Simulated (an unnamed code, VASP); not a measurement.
# Cross-check of Te2Pt between VASP and the unnamed code, part 2 of 3

Wanted: the spread between two codes on one cell, functional and k mesh. The cell is taken from a series of runs on this material, whose earlier steps may have relaxed, scaled, displaced or heated it; both programs get it as it stands.

VASP 6.6.1 and the unnamed code.

So far: Set-up; the unnamed code: zone-centre phonons, LDA, pair 1.

## Step 3: VASP: zone-centre phonons, LDA, pair 1

Level of this step: LDA; plane waves and PAW (Pt, Te) (VASP).

The same cell, functional (in two slightly different forms) and mesh now go to VASP, with its own data sets.

Lines of VASP's logs that name or quote its potential files are left out.

The input, INCAR:

```
SYSTEM = Te2Pt
PREC = Accurate
ENCUT = 500
EDIFF = 1E-08
NELM = 120
ISMEAR = 0
SIGMA = 0.01
LREAL = .FALSE.
ALGO = Normal
GGA = PW92
NBANDS = 17
LASPH = .TRUE.
LORBIT = 11
LWAVE = .FALSE.
LCHARG = .FALSE.
ISIF = 2
IBRION = 8
GGA_COMPAT = .FALSE.
EFERMI = MIDGAP
NELMDL = -8
KPAR = 2
```

The input, POSCAR:

```
Te2Pt
1.0
    3.9374991884      0.0000000000      0.0000000000
   -1.9687495942      3.3758745813      0.0000000000
    0.0000000000      0.0000000000     30.4240000000
Pt Te
1 2
Direct
    0.0000000000      0.0000000000      0.3286878780
    0.3344526331      0.6689052662      0.3741982919
    0.6655473669      0.3310947338      0.2831774641
```

The input, KPOINTS:

```
Automatic mesh
0
Gamma
9 9 1
0 0 0
```

PAW data sets: Pt and Te (LDA family, release 64).

On the command line:

```console
mpirun -np 2 vasp_std
```

Numbers of over 12 decimals in the logs are rounded to 6 here.

What it wrote:

```text
[banner, memory and clock lines left out]
running    2 mpi-ranks, on    1 nodes
 distrk:  each k-point on    1 cores,    2 groups
 distr:  one band on    1 cores,    1 groups

 POSCAR found type information on POSCAR PtTe
 POSCAR found :  2 types and       3 ions
|                                                                             |
|               ----> ADVICE to this user running VASP <----                  |
|                                                                             |
|     You enforced a specific xc type in the INCAR file but a different       |
|     [... a line on the potential file left out ...]
|     I HOPE YOU KNOW WHAT YOU ARE DOING!                                     |
|                                                                             |

 LDA part: xc-table for (Slater(with rela. corr.)+PW92), standard interpolation
 POSCAR, INCAR and KPOINTS ok, starting setup
 FFT: planning ... GRIDC
 FFT: planning ... GRID_SOFT
 FFT: planning ... GRID
 WAVECAR not read
 entering main loop
       N       E                     dE             d eps       ncg     rms          rms(c)
DAV:   1     0.164169479743E+03    0.16417E+03   -0.64005E+03   850   0.862E+02
DAV:   2     0.183358677282E+01   -0.16234E+03   -0.15489E+03  1453   0.148E+02
DAV:   3    -0.162196202118E+02   -0.18053E+02   -0.17920E+02  1113   0.626E+01
DAV:   4    -0.165373163721E+02   -0.31770E+00   -0.31744E+00  1228   0.987E+00
DAV:   5    -0.165413212943E+02   -0.40049E-02   -0.40048E-02  1366   0.110E+00
DAV:   6    -0.165413875057E+02   -0.66211E-04   -0.66211E-04  1289   0.984E-02
DAV:   7    -0.165413899103E+02   -0.24046E-05   -0.24045E-05  1364   0.163E-02
DAV:   8    -0.165413899854E+02   -0.75153E-07   -0.75143E-07  1280   0.208E-03    0.130E+01
DAV:   9    -0.161158919709E+02    0.42550E+00   -0.25221E+00   879   0.138E+01    0.785E+00
DAV:  10    -0.160344932234E+02    0.81399E-01   -0.10267E+00   999   0.927E+00    0.297E+00
DAV:  11    -0.159562442948E+02    0.78249E-01   -0.15872E-01  1073   0.388E+00    0.723E-01
DAV:  12    -0.159537734124E+02    0.24709E-02   -0.44045E-02  1053   0.153E+00    0.310E-01
DAV:  13    -0.159537439899E+02    0.29422E-04   -0.18953E-03  1151   0.320E-01    0.304E-01
DAV:  14    -0.159538307230E+02   -0.86733E-04   -0.14566E-04  1035   0.748E-02    0.989E-02
[...]
DAV:  25    -0.159540111760E+02   -0.22815E-06   -0.42315E-09   957   0.336E-04    0.712E-04
DAV:  26    -0.159540112846E+02   -0.10863E-06   -0.35396E-10   962   0.157E-04    0.266E-04
DAV:  27    -0.159540115681E+02   -0.28345E-06   -0.19898E-09   840   0.159E-04    0.340E-04
DAV:  28    -0.159540116148E+02   -0.46681E-07    0.43049E-11   915   0.698E-05    0.257E-04
DAV:  29    -0.159540116908E+02   -0.75982E-07   -0.18511E-10   850   0.147E-04    0.678E-05
DAV:  30    -0.159540117037E+02   -0.12936E-07    0.32319E-10   961   0.595E-05    0.375E-05
DAV:  31    -0.159540117158E+02   -0.12055E-07    0.30193E-10   765   0.530E-05    0.115E-05
DAV:  32    -0.159540117209E+02   -0.51089E-08    0.34596E-10   843   0.165E-05
   1 F= -.15954012E+02 E0= -.15954012E+02  d E =0.000000E+00
 Linear response reoptimize wavefunctions to high precision
DAV:   1    -0.159540117229E+02   -0.20671E-08    0.36095E-10   808   0.967E-06
DAV:   2    -0.159540117230E+02   -0.73669E-10    0.36772E-10   816   0.292E-06
 Linear response DOF=           6
 Linear response progress:
  Degree of freedom:   1/  6
       N       E                     dE             d eps       ncg     rms          rms(c)
RMM:   1    -0.256173218209E+00   -0.25617E+00   -0.24945E-01  1540   0.331E+00
RMM:   2    -0.251335113502E+00    0.48381E-02   -0.66762E-03  1291   0.486E-01    0.190E-01
RMM:   3    -0.251261630975E+00    0.73483E-04   -0.35447E-04  1310   0.119E-01    0.114E-01
RMM:   4    -0.251760195765E+00   -0.49856E-03   -0.57602E-04  1357   0.131E-01    0.187E-02
RMM:   5    -0.251709288997E+00    0.50907E-04   -0.37889E-05  1367   0.380E-02    0.809E-03
RMM:   6    -0.251711328954E+00   -0.20400E-05   -0.38954E-06  1426   0.110E-02    0.217E-03
RMM:   7    -0.251699297521E+00    0.12031E-04   -0.52392E-07  1467   0.396E-03    0.154E-03
RMM:   8    -0.251690885944E+00    0.84116E-05   -0.13474E-07  1458   0.184E-03    0.388E-04
RMM:   9    -0.251688256596E+00    0.26293E-05   -0.23120E-09  1496   0.666E-04    0.228E-04
RMM:  10    -0.251688858477E+00   -0.60188E-06   -0.30075E-08  1472   0.370E-04    0.493E-05
RMM:  11    -0.251689197775E+00   -0.33930E-06   -0.44933E-08  1553   0.941E-05    0.124E-05
RMM:  12    -0.251689341110E+00   -0.14334E-06   -0.60797E-08  1508   0.214E-05    0.519E-06
RMM:  13    -0.251689346780E+00   -0.56700E-08   -0.99765E-09  1524   0.131E-05    0.323E-06
 first order change of Fermi-energy   0.11409E-02
 force on displaced ion       1 direction 1 : -14.258   0.000   0.000
 Linear response progress:
  Degree of freedom:   2/  6
       N       E                     dE             d eps       ncg     rms          rms(c)
RMM:   1    -0.256208889620E+00   -0.25621E+00   -0.25093E-01  1557   0.331E+00
RMM:   2    -0.251262071161E+00    0.49468E-02   -0.67834E-03  1295   0.489E-01    0.190E-01
RMM:   3    -0.251189411005E+00    0.72660E-04   -0.35975E-04  1319   0.120E-01    0.114E-01
RMM:   4    -0.251695957478E+00   -0.50655E-03   -0.58584E-04  1366   0.132E-01    0.189E-02
[...]
RMM:  13    -0.251626221018E+00   -0.15323E-07   -0.33546E-08  1571   0.190E-05    0.337E-06
RMM:  14    -0.251626220679E+00    0.33876E-09   -0.65042E-09  1530   0.872E-06    0.283E-06
 first order change of Fermi-energy   0.32973E-02
 force on displaced ion       1 direction 2 :   0.000 -14.448  -0.113
 Linear response progress:
  Degree of freedom:   3/  6
       N       E                     dE             d eps       ncg     rms          rms(c)
RMM:   1    -0.289593274496E+00   -0.28959E+00   -0.25323E-01  1604   0.332E+00
RMM:   2    -0.283845251355E+00    0.57480E-02   -0.69693E-03  1322   0.519E-01    0.202E-01
RMM:   3    -0.283749106116E+00    0.96145E-04   -0.43391E-04  1302   0.133E-01    0.113E-01
RMM:   4    -0.284151330087E+00   -0.40222E-03   -0.52287E-04  1441   0.123E-01    0.240E-02
RMM:   5    -0.284209836863E+00   -0.58507E-04   -0.14231E-05  1432   0.248E-02    0.138E-02
RMM:   6    -0.284198022556E+00    0.11814E-04   -0.12557E-05  1441   0.177E-02    0.315E-03
RMM:   7    -0.284189730969E+00    0.82916E-05   -0.65553E-07  1500   0.432E-03    0.169E-03
RMM:   8    -0.284177285232E+00    0.12446E-04   -0.68087E-08  1512   0.130E-03    0.458E-04
RMM:   9    -0.284175395466E+00    0.18898E-05   -0.12466E-08  1528   0.416E-04    0.189E-04
RMM:  10    -0.284176691111E+00   -0.12956E-05   -0.18688E-08  1538   0.229E-04    0.996E-05
RMM:  11    -0.284176592667E+00    0.98444E-07   -0.44095E-08  1506   0.349E-04    0.135E-04
RMM:  12    -0.284176605209E+00   -0.12542E-07   -0.98773E-08  1563   0.221E-04    0.331E-05
RMM:  13    -0.284176452200E+00    0.15301E-06   -0.25055E-07  1587   0.703E-05    0.264E-05
RMM:  14    -0.284176420285E+00    0.31914E-07   -0.59585E-08  1585   0.419E-05    0.190E-05
RMM:  15    -0.284176472533E+00   -0.52248E-07   -0.12121E-07  1671   0.885E-05    0.158E-05
RMM:  16    -0.284176476507E+00   -0.39734E-08   -0.35808E-08  1593   0.169E-05    0.892E-06
 first order change of Fermi-energy   0.29216E-03
 force on displaced ion       1 direction 3 :  -0.000  -0.113 -14.204
 Linear response progress:
  Degree of freedom:   4/  6
       N       E                     dE             d eps       ncg     rms          rms(c)
RMM:   1    -0.430520287932E-01   -0.43052E-01    0.34617E-02  3462   0.109E+00
RMM:   2    -0.425624106854E-01    0.48962E-03   -0.20995E-03  2304   0.236E-01    0.905E-02
RMM:   3    -0.425033696981E-01    0.59041E-04   -0.11996E-04  2302   0.621E-02    0.576E-02
RMM:   4    -0.424364484834E-01    0.66921E-04   -0.27514E-05  2406   0.295E-02    0.864E-03
RMM:   5    -0.424261850628E-01    0.10263E-04   -0.12744E-06  2479   0.721E-03    0.394E-03
RMM:   6    -0.424205774768E-01    0.56076E-05   -0.20356E-07  2474   0.257E-03    0.137E-03
RMM:   7    -0.424199222310E-01    0.65525E-06    0.69140E-08  2501   0.735E-04    0.590E-04
RMM:   8    -0.424197376666E-01    0.18456E-06   -0.73413E-08  2498   0.335E-04    0.219E-04
RMM:   9    -0.424196443825E-01    0.93284E-07    0.12783E-08  2519   0.124E-04    0.466E-05
RMM:  10    -0.424196328527E-01    0.11530E-07   -0.60989E-09  2520   0.517E-05    0.779E-06
RMM:  11    -0.424196337071E-01   -0.85447E-09   -0.68589E-09  2574   0.149E-05    0.374E-06
 first order change of Fermi-energy  -0.87177E-03
 force on displaced ion       2 direction 1 :  -7.797   0.000   0.000
 Linear response progress:
  Degree of freedom:   5/  6
       N       E                     dE             d eps       ncg     rms          rms(c)
RMM:   1    -0.429770957956E-01   -0.42977E-01    0.32846E-02  2108   0.109E+00
RMM:   2    -0.423918184105E-01    0.58528E-03   -0.21343E-03  1412   0.237E-01    0.901E-02
RMM:   3    -0.423312174476E-01    0.60601E-04   -0.11532E-04  1396   0.621E-02    0.573E-02
RMM:   4    -0.422648497992E-01    0.66368E-04   -0.26892E-05  1453   0.292E-02    0.870E-03
RMM:   5    -0.422546007489E-01    0.10249E-04   -0.14204E-06  1510   0.723E-03    0.389E-03
RMM:   6    -0.422496951193E-01    0.49056E-05   -0.24056E-07  1513   0.255E-03    0.168E-03
RMM:   7    -0.422484463095E-01    0.12488E-05    0.30530E-08  1525   0.924E-04    0.843E-04
RMM:   8    -0.422481993115E-01    0.24700E-06   -0.50669E-08  1532   0.450E-04    0.262E-04
RMM:   9    -0.422480979653E-01    0.10135E-06   -0.91568E-09  1548   0.155E-04    0.556E-05
RMM:  10    -0.422480784903E-01    0.19475E-07   -0.93158E-09  1541   0.583E-05    0.238E-05
RMM:  11    -0.422480776681E-01    0.82224E-09   -0.16165E-08  1530   0.321E-05    0.478E-06
 first order change of Fermi-energy   0.47522E+00
 force on displaced ion       2 direction 2 :  -0.000  -7.898  -0.037
 Linear response progress:
  Degree of freedom:   6/  6
       N       E                     dE             d eps       ncg     rms          rms(c)
RMM:   1    -0.780542789038E-01   -0.78054E-01    0.30740E-02  2000   0.108E+00
RMM:   2    -0.770338291629E-01    0.10204E-02   -0.18094E-03  1395   0.235E-01    0.157E-01
RMM:   3    -0.768647672504E-01    0.16906E-03   -0.15849E-04  1448   0.657E-02    0.106E-01
RMM:   4    -0.767321392878E-01    0.13263E-03   -0.11476E-04  1533   0.477E-02    0.206E-02
RMM:   5    -0.767291804554E-01    0.29588E-05   -0.12375E-05  1503   0.171E-02    0.118E-02
RMM:   6    -0.767384011116E-01   -0.92207E-05   -0.29741E-06  1509   0.775E-03    0.570E-03
RMM:   7    -0.767414625899E-01   -0.30615E-05   -0.20641E-07  1529   0.288E-03    0.202E-03
RMM:   8    -0.767419307335E-01   -0.46814E-06   -0.34316E-07  1519   0.188E-03    0.135E-03
RMM:   9    -0.767440568970E-01   -0.21262E-05   -0.95672E-08  1506   0.671E-04    0.546E-04
RMM:  10    -0.767460420940E-01   -0.19852E-05   -0.25603E-08  1520   0.394E-04    0.337E-04
RMM:  11    -0.767491263295E-01   -0.30842E-05   -0.10848E-07  1542   0.566E-04    0.332E-04
RMM:  12    -0.767496161159E-01   -0.48979E-06   -0.12088E-07  1609   0.234E-04    0.151E-04
RMM:  13    -0.767503495595E-01   -0.73344E-06   -0.23730E-07  1587   0.189E-04    0.511E-05
RMM:  14    -0.767504341735E-01   -0.84614E-07   -0.42449E-07  1599   0.671E-05    0.411E-05
RMM:  15    -0.767504853784E-01   -0.51205E-07   -0.16183E-07  1674   0.131E-04    0.655E-05
RMM:  16    -0.767505125105E-01   -0.27132E-07   -0.17288E-07  1625   0.361E-05    0.354E-05
RMM:  17    -0.767505544157E-01   -0.41905E-07    0.38149E-08  1668   0.401E-05    0.924E-06
RMM:  18    -0.767505609012E-01   -0.64855E-08   -0.21588E-08  1598   0.204E-05    0.842E-06
 first order change of Fermi-energy  -0.35904E-01
 force on displaced ion       2 direction 3 :  -0.000  -0.037  -9.597
 Linear response finished
```

Parts of OUTCAR (step 3):

```text
ion  position               nearest neighbor table
   1  0.000  0.000  0.329-   3 2.65   2 2.65   3 2.65   3 2.65   2 2.65   2 2.65
   2  0.334  0.669  0.374-   1 2.65   1 2.65   1 2.65   3 3.56   3 3.58   3 3.58
   3  0.666  0.331  0.283-   1 2.65   1 2.65   1 2.65   2 3.56   2 3.58   2 3.58

  LATTYP: Found a base centered orthorhombic cell.
 ALAT       =     3.9374991884
 B/A-ratio  =     1.7147302995
 C/A-ratio  =     7.7267317514

 Subroutine GETGRP returns: Found  4 space group operations
 (whereof  2 operations were pure point group operations)

The static configuration has the point symmetry C_1h.
 The point group associated with its full space group is C_2h.

 Found     25 irreducible k-points:

   k-points           NKPTS =     25   k-points in BZ     NKDIM =     25   number of bands    NBANDS=     17

   dimension x,y,z NGX =    30 NGY =   30 NGZ =  224
   dimension x,y,z NGXF=    60 NGYF=   60 NGZF=  448

   ENCUT  =  500.0 eV  36.75 Ry    6.06 a.u.   7.18  7.13 55.47*2*pi/ulx,y,z

   NELECT =      22.0000    total number of electrons

 k-points in reciprocal lattice and weights: Automatic mesh
   0.00000000  0.00000000  0.00000000       0.012
   0.11111111  0.00000000  0.00000000       0.049
   0.22222222  0.00000000  0.00000000       0.049
   0.33333333  0.00000000  0.00000000       0.049
   0.44444444  0.00000000  0.00000000       0.049
   0.00000000  0.11111111  0.00000000       0.025
   0.11111111  0.11111111  0.00000000       0.049
   0.22222222  0.11111111  0.00000000       0.049
   0.33333333  0.11111111  0.00000000       0.049
[...]
0.00000000  0.44444444  0.00000000       0.025
   0.11111111  0.44444444  0.00000000       0.025

 average (electrostatic) potential at core
       1 -77.2122       2 -97.9004       3 -97.9004

  Total        0.2504505      0.6663069      0.0627692      0.0000000      0.0004372      0.0000000
  in kB        0.9922233      2.6397439      0.2486762      0.0000000      0.0017321      0.0000000
  external PRESSURE =       1.2935478 kB  Pullay stress =       0.0000000 kB

  energy-cutoff  :      500.00
  volume of cell :      404.41
      direct lattice vectors                 reciprocal lattice vectors
     3.937499188  0.000000000  0.000000000     0.253968306  0.148109768  0.000000000
    -1.968749594  3.375874581  0.000000000     0.000000000  0.296219535  0.000000000
     0.000000000  0.000000000 30.424000000     0.000000000  0.000000000  0.032868788

 POSITION                                       TOTAL-FORCE (eV/Angst)
 -----------------------------------------------------------------------------------
      0.00000      0.00000     10.00000        -0.000000      0.000000      0.000000
      0.00000      2.25814     11.38461         0.000000     -0.000134      0.028102
      1.96875      1.11773      8.61539         0.000000      0.000134     -0.028102
 -----------------------------------------------------------------------------------
    total drift:                                0.000000     -0.000001     -0.000007

 Eigenvectors and eigenvalues of the dynamical matrix
 ----------------------------------------------------

   1 f  =    5.659938 THz    35.562441 2PiTHz  188.795220 cm-1    23.407613 meV
             X         Y         Z           dx          dy          dz
      0.000000  0.000000 10.000000    -0.000000   -0.699656   -0.277941
      0.000000  2.258140 11.384609     0.000000    0.432505    0.171915
      1.968750  1.117734  8.615391     0.000000    0.432505    0.171915

   2 f  =    5.613047 THz    35.267812 2PiTHz  187.231084 cm-1    23.213685 meV
             X         Y         Z           dx          dy          dz
      0.000000  0.000000 10.000000    -0.752959   -0.000000    0.000000
      0.000000  2.258140 11.384609     0.465324    0.000000   -0.000000
      1.968750  1.117734  8.615391     0.465324    0.000000   -0.000000

   3 f  =    5.594364 THz    35.150423 2PiTHz  186.607882 cm-1    23.136418 meV
             X         Y         Z           dx          dy          dz
      0.000000  0.000000 10.000000     0.000000   -0.278052    0.699646
      0.000000  2.258140 11.384609    -0.000000    0.171824   -0.432513
      1.968750  1.117734  8.615391    -0.000000    0.171824   -0.432513

   4 f  =    4.812389 THz    30.237130 2PiTHz  160.524008 cm-1    19.902431 meV
             X         Y         Z           dx          dy          dz
      0.000000  0.000000 10.000000    -0.000000    0.000000   -0.000000
      0.000000  2.258140 11.384609     0.000000    0.003125    0.707100
      1.968750  1.117734  8.615391    -0.000000   -0.003125   -0.707100

   5 f  =    4.052406 THz    25.462020 2PiTHz  135.173726 cm-1    16.759398 meV
             X         Y         Z           dx          dy          dz
      0.000000  0.000000 10.000000     0.000000   -0.000000    0.000000
      0.000000  2.258140 11.384609    -0.000000    0.707100   -0.003125
      1.968750  1.117734  8.615391     0.000000   -0.707100    0.003125

   6 f  =    4.028079 THz    25.309169 2PiTHz  134.362264 cm-1    16.658790 meV
             X         Y         Z           dx          dy          dz
      0.000000  0.000000 10.000000     0.000000   -0.000000    0.000000
      0.000000  2.258140 11.384609     0.707107    0.000000   -0.000000
      1.968750  1.117734  8.615391    -0.707107   -0.000000    0.000000

   7 f/i=    0.000254 THz     0.001597 2PiTHz    0.008478 cm-1     0.001051 meV
             X         Y         Z           dx          dy          dz
      0.000000  0.000000 10.000000     0.000000   -0.469209   -0.461653
      0.000000  2.258140 11.384609     0.000000   -0.379462   -0.373320
      1.968750  1.117734  8.615391     0.000000   -0.379462   -0.373320

   8 f/i=    0.000705 THz     0.004428 2PiTHz    0.023507 cm-1     0.002914 meV
             X         Y         Z           dx          dy          dz
      0.000000  0.000000 10.000000     0.000000    0.461531   -0.469169
      0.000000  2.258140 11.384609     0.000000    0.373395   -0.379487
      1.968750  1.117734  8.615391     0.000000    0.373395   -0.379487

   9 f/i=    0.001065 THz     0.006692 2PiTHz    0.035527 cm-1     0.004405 meV
             X         Y         Z           dx          dy          dz
      0.000000  0.000000 10.000000     0.658068    0.000000    0.000000
      0.000000  2.258140 11.384609     0.532422    0.000000    0.000000
      1.968750  1.117734  8.615391     0.532422    0.000000    0.000000

 ELASTIC MODULI CONTR FROM IONIC RELAXATION (kBar)
 Direction    XX          YY          ZZ          XY          YZ          ZX
 --------------------------------------------------------------------------------
 XX        -145.9099    -75.3602   -142.7817     -0.0000     67.3651      0.0000
 YY         -75.3602   -152.6155   -143.9766     -0.0000    -72.6274      0.0000
 ZZ        -142.7817   -143.9766   -183.1053     -0.0000     -0.4364      0.0000
 XY          -0.0000     -0.0000     -0.0000    -39.0017     -0.0000     66.7305
 YZ          67.3651    -72.6274     -0.4364     -0.0000   -132.5957      0.0000
 ZX           0.0000      0.0000      0.0000     66.7305      0.0000   -114.1735
 --------------------------------------------------------------------------------
```

## Step 4: Side by side

Known differences besides the potentials themselves: fixed occupations in the unnamed code, narrow Gaussian smearing in VASP; the unnamed code cuts the interaction across the vacuum, VASP repeats the sheet without a dipole correction; the data sets hold 50 valence electrons in the unnamed code (on its PAW soft_1 files) and 22 in VASP; the cutoff is 420 eV in the unnamed code and 500 eV in VASP; VASP's log shows a relativistic correction to its local exchange, the unnamed code's none. Total energies have different zeros and are not compared.

Both answers:

```tsv
quantity	unnamed code	VASP	difference
optical mode 1 (cm⁻¹)	134.2	134.4	-0.12 %
optical mode 2 (cm⁻¹)	135.1	135.2	-0.07 %
optical mode 3 (cm⁻¹)	159.9	160.5	-0.36 %
optical mode 4 (cm⁻¹)	186.3	186.6	-0.16 %
optical mode 5 (cm⁻¹)	187.1	187.2	-0.05 %
optical mode 6 (cm⁻¹)	188.7	188.8	-0.07 %
```

Modes are paired by rising frequency, not by their patterns, so a pair may set unlike modes beside each other; they are those without the splitting of longitudinal modes. Where the cell holds vacuum, a pressure given here is an average over it and none of the material.

(Part 2 of 3 ends here.)

[Lines on the potential files, build, host, timing and source positions are cut from VASP's logs without a mark.]

[Logs are printed without paths, hosts, clocks, repeated set-up lines and the standing remarks that a program may print on its own settings, such as how far it seeks lower states.]

[Hosts, paths, dates, database ids (printed as entryN), source tags and the programs' standing remarks are cut or masked in the printed files.]

[VASP runs that did not converge can be left out without a line of their own.]
